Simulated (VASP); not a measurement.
# LaCuS2 (P4/mmm) in VASP: further runs

LaCuS2 is run at these levels: PBEsol; tasks: single point.

All numbers are computed with VASP 6.6.1; they aren't measurements. Logs are shortened: lines on timing, memory, paths and dates and some standing lists are left out, and cuts for length are marked.

### Step 1. The cell of the first run

It takes space group P4/mmm (No. 123, tetragonal). Conventional cell: a = 4.052 Å, b = 4.052 Å, c = 5.512 Å, α = 90.00°, β = 90.00°, γ = 90.00°. Cu (site symmetry 4/mmm) has 6 S at 2.76 to 2.87 Å within 3.6 Å. Within 3.6 Å of S (site symmetry 4/mmm) lie 2 Cu at 2.76 Å and 4 La at 2.87 Å. S (site symmetry 4/mmm) has 2 La at 2.76 Å and 4 Cu at 2.87 Å within 3.6 Å. Within 3.6 Å of La (site symmetry 4/mmm) lie 6 S at 2.76 to 2.87 Å.

### Step 2. Single point, PBEsol

INCAR

```
SYSTEM = LaCuS2
  PREC = Accurate
  ENCUT = 820
  EDIFF = 1E-6
  ISMEAR = 0
  SIGMA = 0.001
  LREAL = .FALSE.
  LASPH = .TRUE.
  NELM = 200
  ALGO = Normal
  ISIF = 2
  LWAVE = .FALSE.
  LCHARG = .FALSE.
  GGA = PS
  NBANDS = 29
  GGA_COMPAT = .FALSE.
  LMAXMIX = 6
```

KPOINTS

```
regular mesh
0
G
  4 4 4
  0 0 0
```

POSCAR

```
LaCuS2
1.0
    4.0520135792      0.0000000000      0.0000000000
    0.0000000000      4.0520135792      0.0000000000
    0.0000000000      0.0000000000      5.5122015137
Cu S La
1 2 1
Direct
    0.0000000000      0.0000000000      0.0000000000
    0.0000000000      0.0000000000      0.5000000000
    0.5000000000      0.5000000000      0.0000000000
    0.5000000000      0.5000000000      0.5000000000
```

Potentials or basis: VASP PAW PBE potentials, release 64 (Cu_sv_GW, S, La).

Started as:

```sh
$ cat potpaw_PBE.64/Cu_sv_GW/POTCAR potpaw_PBE.64/S/POTCAR potpaw_PBE.64/La/POTCAR > POTCAR
$ mpirun -np 1 vasp_std > vasp.out
```

OUTCAR:

```text
SYSTEM = LaCuS2
   PREC = Accurate
   ENCUT = 820
   EDIFF = 1E-6
   ISMEAR = 0
   LREAL = .FALSE.
   LASPH = .TRUE.
   NELM = 200
   ISIF = 2
   GGA = PS

 ion  position               nearest neighbor table
   1  0.000  0.000  0.000-
   2  0.000  0.000  0.500-   4 2.87   4 2.87   4 2.87   4 2.87
   3  0.500  0.500  0.000-   4 2.76   4 2.76
   4  0.500  0.500  0.500-   3 2.76   3 2.76   2 2.87   2 2.87   2 2.87   2 2.87

  LATTYP: Found a simple tetragonal cell.
 ALAT       =     4.0520135792
 C/A-ratio  =     1.3603610664

  Lattice vectors:

 A1 = (   4.0520135792,   0.0000000000,   0.0000000000)
 A2 = (   0.0000000000,   4.0520135792,   0.0000000000)
 A3 = (   0.0000000000,   0.0000000000,   5.5122015137)

Analysis of symmetry for initial positions (statically):
=====================================================================
 Subroutine PRICEL returns:
 Original cell was already a primitive cell.

 Routine SETGRP: Setting up the symmetry group for a
 simple tetragonal supercell.

 Subroutine GETGRP returns: Found 16 space group operations
 (whereof 16 operations were pure point group operations)
 out of a pool of 16 trial point group operations.

The static configuration has the point symmetry D_4h.

Analysis of symmetry for dynamics (positions and initial velocities):
=====================================================================
 Subroutine PRICEL returns:
 Original cell was already a primitive cell.

 Routine SETGRP: Setting up the symmetry group for a
 simple tetragonal supercell.

 Subroutine GETGRP returns: Found 16 space group operations
 (whereof 16 operations were pure point group operations)
 out of a pool of 16 trial point group operations.

The dynamic configuration has the point symmetry D_4h.

 Subroutine INISYM returns: Found 16 space group operations
 (whereof 16 operations are pure point group operations),
 and found     1 'primitive' translations

----------------------------------------------------------------------------------------

                                     Primitive cell

  volume of cell :      90.5038

  direct lattice vectors                    reciprocal lattice vectors
     4.052013579  0.000000000  0.000000000     0.246790881  0.000000000  0.000000000
     0.000000000  4.052013579  0.000000000     0.000000000  0.246790881  0.000000000
     0.000000000  0.000000000  5.512201514     0.000000000  0.000000000  0.181415719

  length of vectors
     4.052013579  4.052013579  5.512201514     0.246790881  0.246790881  0.181415719

  position of ions in fractional coordinates (direct lattice)
     0.000000000  0.000000000  0.000000000
     0.000000000  0.000000000  0.500000000
     0.500000000  0.500000000  0.000000000
     0.500000000  0.500000000  0.500000000

  ion indices of the primitive-cell ions
   primitive index   ion index
                 1           1
                 2           2
                 3           3
                 4           4

----------------------------------------------------------------------------------------

 KPOINTS: regular mesh

Automatic generation of k-mesh.
 Grid dimensions read from file:
 generate k-points for:    4    4    4

 Generating k-lattice:

  Cartesian coordinates                     Fractional coordinates (reciprocal lattice)
     0.061697720  0.000000000  0.000000000     0.250000000  0.000000000  0.000000000
     0.000000000  0.061697720  0.000000000     0.000000000  0.250000000  0.000000000
     0.000000000  0.000000000  0.045353930     0.000000000  0.000000000  0.250000000

  Length of vectors
     0.061697720  0.061697720  0.045353930

  Shift w.r.t. Gamma in fractional coordinates (k-lattice)
     0.000000000  0.000000000  0.000000000

 Subroutine IBZKPT returns following result:
 ===========================================

 Found     18 irreducible k-points:

 Following reciprocal coordinates:
            Coordinates               Weight
  0.000000  0.000000  0.000000      1.000000
  0.250000  0.000000  0.000000      4.000000
  0.500000  0.000000  0.000000      2.000000
  0.250000  0.250000  0.000000      4.000000
  0.500000  0.250000  0.000000      4.000000
  0.500000  0.500000  0.000000      1.000000
[... 10 lines left out ...]
  0.500000  0.250000  0.500000      4.000000
  0.500000  0.500000  0.500000      1.000000
   k-points           NKPTS =     18   k-points in BZ     NKDIM =     18   number of bands    NBANDS=     29
   number of dos      NEDOS =    301   number of ions     NIONS =      4
   total plane-waves  NPLWV =  86400
   dimension x,y,z NGX =    40 NGY =   40 NGZ =   54
   dimension x,y,z NGXF=    80 NGYF=   80 NGZF=  108
   ions per type =               1   2   1
   NGX,Y,Z   is equivalent  to a cutoff of  16.41, 16.41, 16.29 a.u.
   NGXF,Y,Z  is equivalent  to a cutoff of  32.82, 32.82, 32.57 a.u.
 SYSTEM =  LaCuS2
   PREC   = accura    normal or accurate (medium, high low for compatibility)
   ISTART =      0    job   : 0-new  1-cont  2-samecut
   ICHARG =      2    charge: 1-file 2-atom 10-const
   ISPIN  =      1    spin polarized calculation?
   LNONCOLLINEAR =      F non collinear calculations
   LSORBIT =      F    spin-orbit coupling
   LASPH  =      T    aspherical Exc in radial PAW
   ENCUT  =  820.0 eV  60.27 Ry    7.76 a.u.   9.46  9.46 12.87*2*pi/ulx,y,z
   NELM   =    200;   NELMIN=  2; NELMDL= -5     # of ELM steps
   EDIFF  = 0.1E-05   stopping-criterion for ELM
   LREAL  =      F    real-space projection
[... 7 lines left out ...]
   TEBEG  =    0.0;   TEEND  =   0.0 temperature during run
   PSTRESS=    0.0 pullay stress
   NELECT =      42.0000    total number of electrons
   NUPDOWN=      -1.0000    fix difference up-down
   EMIN   =  10.00;   EMAX   =-10.00  energy-range for DOS
   EFERMI =   0.00;   METHOD = LEGACY
   ISMEAR =     0;   SIGMA  =   0.00  broadening in eV -4-tet -1-fermi 0-gaus
   EFERMI_NEDOS =   21; number of points for ismear=-14 and -15
   IALGO  =     38    algorithm
   IMIX   =      4    mixing-type and parameters
     AMIX     =   0.40;   BMIX     =  1.00
     AMIX_MAG =   1.60;   BMIX_MAG =  1.00
  volume/ion in A,a.u.               =      22.63       152.69
  Fermi-wavevector in a.u.,A,eV,Ry     =   1.267464  2.395160 21.857284  1.606465
  Thomas-Fermi vector in A             =   2.400611
   LORBIT       =      0    0 simple, 1 ext, 2 COOP (PROOUT), +10 PAW based schemes
   GGA     = PS    functional components
   LHFCALC =     F    Hartree Fock is set to
   AEXX    =    0.0000 exact exchange contribution
   IVDW    =     0    specifies the selected vdW correction
   LEPSILON=     F    determine dielectric tensor
   LRPA    =     F    only Hartree local field effects (RPA)
 non-spin polarized calculation
 Gauss-broadening in eV      SIGMA  =   0.00
  energy-cutoff  :      820.00
  volume of cell :       90.50
 maximum number of plane-waves:      4882
 NGX is ok and might be reduce to    40
   NGX = 19   NGY = 19   NGZ = 25

 number of electron      42.0000003 magnetization

 Free energy of the ion-electron system (eV)
  ---------------------------------------------------
  ext. energy  EPLUGINS =         0.00000000
  ---------------------------------------------------
  free energy    TOTEN  =       -22.89853388 eV

  energy without entropy =      -22.89853388  energy(sigma->0) =      -22.89853388

 E-fermi :   5.9068     XC(G=0): -10.1297

 val. band max:        5.8981297314   @ k =   0.2500   0.2500   0.5000
 cond. band min:       5.9131786574   @ k =   0.5000   0.0000   0.0000
 fundamental gap:      0.0150489260
 Fermi energy:         5.9068471705

 k-point     1 :       0.0000    0.0000    0.0000
  band No.  band energies     occupation
      1    -105.0813      2.00000
      2     -62.7040      2.00000
      3     -62.6179      2.00000
      4     -62.6179      2.00000
      5     -26.2848      2.00000
      6     -10.2292      2.00000
[... 21 lines left out ...]
     28       8.7463      0.00000
     29       8.9560      0.00000

 k-point     2 :       0.2500    0.0000    0.0000
  band No.  band energies     occupation
      1    -105.0813      2.00000
      2     -62.7041      2.00000
      3     -62.6180      2.00000
      4     -62.6180      2.00000
      5     -26.2670      2.00000
      6     -10.5230      2.00000
[... 21 lines left out ...]
     28       8.9505      0.00000
     29       8.9606      0.00000

 k-point     3 :       0.5000    0.0000    0.0000
  band No.  band energies     occupation
      1    -105.0813      2.00000
      2     -62.7040      2.00000
      3     -62.6180      2.00000
      4     -62.6179      2.00000
      5     -26.2491      2.00000
      6     -10.9214      2.00000
[... 21 lines left out ...]
     28       8.9843      0.00000
     29       8.9947      0.00000

 k-point     4 :       0.2500    0.2500    0.0000
  band No.  band energies     occupation
      1    -105.0814      2.00000
      2     -62.7041      2.00000
      3     -62.6181      2.00000
      4     -62.6180      2.00000
      5     -26.2503      2.00000
      6     -10.4866      2.00000
[... 21 lines left out ...]
     28       8.9635      0.00000
     29       9.0516      0.00000

 k-point     5 :       0.5000    0.2500    0.0000
  band No.  band energies     occupation
      1    -105.0814      2.00000
      2     -62.7041      2.00000
      3     -62.6181      2.00000
      4     -62.6180      2.00000
      5     -26.2335      2.00000
      6     -10.7026      2.00000
[... 21 lines left out ...]
     28       8.9528      0.00000
     29       8.9573      0.00000
[... 318 lines left out ...]
     28       8.8067      0.00000
     29       9.7422      0.00000

 k-point    16 :       0.2500    0.2500    0.5000
  band No.  band energies     occupation
      1    -105.0814      2.00000
      2     -62.7041      2.00000
      3     -62.6181      2.00000
      4     -62.6181      2.00000
      5     -26.2484      2.00000
      6     -10.4786      2.00000
[... 21 lines left out ...]
     28       8.8433      0.00000
     29       9.3828      0.00000

 k-point    17 :       0.5000    0.2500    0.5000
  band No.  band energies     occupation
      1    -105.0813      2.00000
      2     -62.7040      2.00000
      3     -62.6181      2.00000
      4     -62.6180      2.00000
      5     -26.2316      2.00000
      6     -10.6948      2.00000
[... 21 lines left out ...]
     28       8.8186      0.00000
     29       8.9409      0.00000

 k-point    18 :       0.5000    0.5000    0.5000
  band No.  band energies     occupation
      1    -105.0813      2.00000
      2     -62.7040      2.00000
      3     -62.6180      2.00000
      4     -62.6180      2.00000
      5     -26.2159      2.00000
      6     -10.4294      2.00000
[... 21 lines left out ...]
     28       8.8299      0.00000
     29       8.8431      0.00000

------------------------ aborting loop because EDIFF is reached ----------------------------------------

  FORCE on cell =-STRESS in cart. coord.  units (eV):
  Direction    XX          YY          ZZ          XY          YZ          ZX
  --------------------------------------------------------------------------------------
  -------------------------------------------------------------------------------------
  Total       -2.1401150     -2.1401150     -1.7123934      0.0000000      0.0000000      0.0000000
  in kB      -37.8861801    -37.8861801    -30.3142793      0.0000000      0.0000000      0.0000000
  external PRESSURE =     -35.3622132 kB  Pullay stress =       0.0000000 kB

 VOLUME and BASIS-vectors are now :
 -----------------------------------------------------------------------------
  energy-cutoff  :      820.00
  volume of cell :       90.50
      direct lattice vectors                 reciprocal lattice vectors
     4.052013579  0.000000000  0.000000000     0.246790881  0.000000000  0.000000000
     0.000000000  4.052013579  0.000000000     0.000000000  0.246790881  0.000000000
     0.000000000  0.000000000  5.512201514     0.000000000  0.000000000  0.181415719

 POSITION                                       TOTAL-FORCE (eV/Angst)
 -----------------------------------------------------------------------------------
      0.00000      0.00000      0.00000         0.000000      0.000000      0.000000
      0.00000      0.00000      2.75610         0.000000      0.000000      0.000000
      2.02601      2.02601      0.00000         0.000000      0.000000      0.000000
      2.02601      2.02601      2.75610         0.000000      0.000000      0.000000
 -----------------------------------------------------------------------------------
    total drift:                               -0.000000      0.000000      0.000000

  FREE ENERGIE OF THE ION-ELECTRON SYSTEM (eV)
  ---------------------------------------------------
  free  energy   TOTEN  =       -22.8985338796 eV

  energy  without entropy=      -22.8985338796  energy(sigma->0) =      -22.89853388
```

It took 2.3 min on 1 thread of Intel Xeon Platinum 8488C (Sapphire Rapids), shared host; peak memory 0.37 GiB.

Results:

| Quantity | Value |
| --- | --- |
| Free energy | -22.8985 eV |
| Pressure | -3.5 GPa |
| Band gap on the k mesh | zero (bands 21 and 22 overlap by 0.34 eV) |

Stress tensor (GPa, compression positive):
```
-3.79  0.00  0.00
 0.00 -3.79  0.00
 0.00  0.00 -3.03
```

Caveat: the k points lie up to 0.39 Å⁻¹ apart; semilocal functionals underestimate gaps, and a narrow one can read as zero; the PAW data sets were made with another functional, which shifts forces and pressure a little; spin-orbit coupling is left out, which moves the levels of the heavy elements.

### Step 3. Single point, PBEsol

INCAR

```
ALGO = Normal
EDIFF = 1E-6
ENCUT = 820
GGA = PS
GGA_COMPAT = F
ISIF = 2
ISMEAR = -1
LASPH = T
LCHARG = T
LELF = T
LMAXMIX = 6
LREAL = F
LVHAR = T
LWAVE = F
NBANDS = 29
NELM = 200
PREC = Accurate
SIGMA = 0.02
```

KPOINTS

```
k-points
0
Gamma
  4 4 4
```

POSCAR is that of step 2.

Potentials or basis: VASP PAW PBE potentials, release 64 (Cu_sv_GW, S, La).

Started as:

```sh
$ cat potpaw_PBE.64/Cu_sv_GW/POTCAR potpaw_PBE.64/S/POTCAR potpaw_PBE.64/La/POTCAR > POTCAR
$ mpirun -np 1 vasp_std > vasp.out
```

Run time: 4.8 min. Hardware: 1 thread of Intel Xeon Platinum 8375C at 2.90GHz (Ice Lake), shared host; peak memory 0.38 GiB.

The run converged. Its results:

| Property | Result |
| --- | --- |
| Free energy | -22.9002 eV |
| Pressure | -3.6 GPa |
| Band gap on the k mesh | zero (bands 21 and 22 overlap by 0.34 eV) |

Stress tensor (GPa, compression positive):
```
-3.79  0.00  0.00
 0.00 -3.79  0.00
 0.00  0.00 -3.26
```

Levels at points of the mesh, in eV from the Fermi level:
```tsv
k point	band 19	band 20	band 21	band 22	band 23	band 24
(0.00, 0.00, 0.00)	-1.57	-1.53	-1.27	-0.24	0.21	2.60
(0.50, 0.00, 0.00)	-1.32	-0.91	0.01	2.33	2.56	2.69
(0.50, 0.50, 0.00)	-1.34	-1.34	-1.21	0.34	1.11	1.11
(0.00, 0.00, 0.50)	-1.31	-1.31	-1.25	-0.30	2.55	2.62
(0.50, 0.00, 0.50)	-1.30	-0.16	0.04	1.95	2.25	2.36
(0.50, 0.50, 0.50)	-1.34	-1.33	-1.27	2.65	2.65	2.69
```

Caveat: the k points lie up to 0.39 Å⁻¹ apart; semilocal functionals underestimate gaps, and a narrow one can read as zero; the PAW data sets were made with another functional, which shifts forces and pressure a little; spin-orbit coupling is left out, which moves the levels of the heavy elements.

### Step 4. Single point, PBEsol

INCAR

```
SYSTEM = LaCuS2
PREC     = Accurate       ! precision mode
ENCUT    = 820            ! plane-wave cutoff, eV
EDIFF    = 1E-6           ! SCF threshold, eV
ISMEAR   = -1             ! smearing method
SIGMA    = 0.02           ! smearing width, eV
LREAL    = .FALSE.        ! projectors in reciprocal space
LASPH    = .TRUE.         ! aspherical terms in the spheres
NELM     = 200            ! most SCF steps
ALGO     = Normal         ! electronic algorithm
ISIF     = 2              ! what is computed and relaxed
LWAVE    = .FALSE.        ! write WAVECAR
LCHARG   = .FALSE.        ! write CHGCAR
GGA      = PS             ! functional
NBANDS   = 29             ! bands
GGA_COMPAT= .FALSE.      
LMAXMIX  = 6              ! l up to which the mixer works
```

KPOINTS

```
Automatic mesh
0
G
  4 4 4
  0 0 0
```

POSCAR is that of step 3.

Started as:

```sh
$ cat potpaw_PBE.64/Cu_sv_GW/POTCAR potpaw_PBE.64/S/POTCAR potpaw_PBE.64/La/POTCAR > POTCAR
$ mpirun -np 1 vasp_std > vasp.out
```

It took 2.9 min on 1 thread of AMD EPYC 7R13 (Zen 3), shared host; peak memory 0.35 GiB.

It converged, with:

- Free energy: -22.9002 eV
- Pressure: -3.6 GPa
- Band gap on the k mesh: zero (bands 21 and 22 overlap by 0.34 eV)

Stress tensor (GPa, compression positive):
```
-3.79  0.00  0.00
 0.00 -3.79  0.00
 0.00  0.00 -3.26
```

Levels at points of the mesh, in eV from the Fermi level:
| k point | band 17 | band 18 | band 19 | band 20 | band 21 | band 22 | band 23 | band 24 | band 25 | band 26 |
| --- | --- | --- | --- | --- | --- | --- | --- | --- | --- | --- |
| (0.00, 0.00, 0.00) | -1.60 | -1.60 | -1.57 | -1.53 | -1.27 | -0.24 | 0.21 | 2.60 | 2.62 | 2.77 |
| (0.50, 0.00, 0.00) | -1.57 | -1.49 | -1.32 | -0.91 | 0.01 | 2.33 | 2.56 | 2.69 | 2.79 | 2.99 |
| (0.50, 0.50, 0.00) | -1.85 | -1.54 | -1.34 | -1.34 | -1.21 | 0.34 | 1.11 | 1.11 | 2.65 | 2.65 |
| (0.00, 0.00, 0.50) | -1.68 | -1.52 | -1.31 | -1.31 | -1.25 | -0.30 | 2.55 | 2.62 | 2.79 | 2.79 |
| (0.50, 0.00, 0.50) | -1.41 | -1.37 | -1.30 | -0.16 | 0.04 | 1.95 | 2.25 | 2.36 | 2.55 | 2.72 |
| (0.50, 0.50, 0.50) | -1.34 | -1.34 | -1.34 | -1.33 | -1.27 | 2.65 | 2.65 | 2.69 | 2.69 | 2.80 |

Caveat: the k points lie up to 0.39 Å⁻¹ apart; semilocal functionals underestimate gaps, and a narrow one can read as zero; the PAW data sets were made with another functional, which shifts forces and pressure a little; spin-orbit coupling is left out, which moves the levels of the heavy elements. With open d or f shells a metallic result of PBEsol can be an artefact of self-interaction; +U or a hybrid may open a gap.

The gap in the log of VASP goes by the Fermi energy; the results here count the filled bands.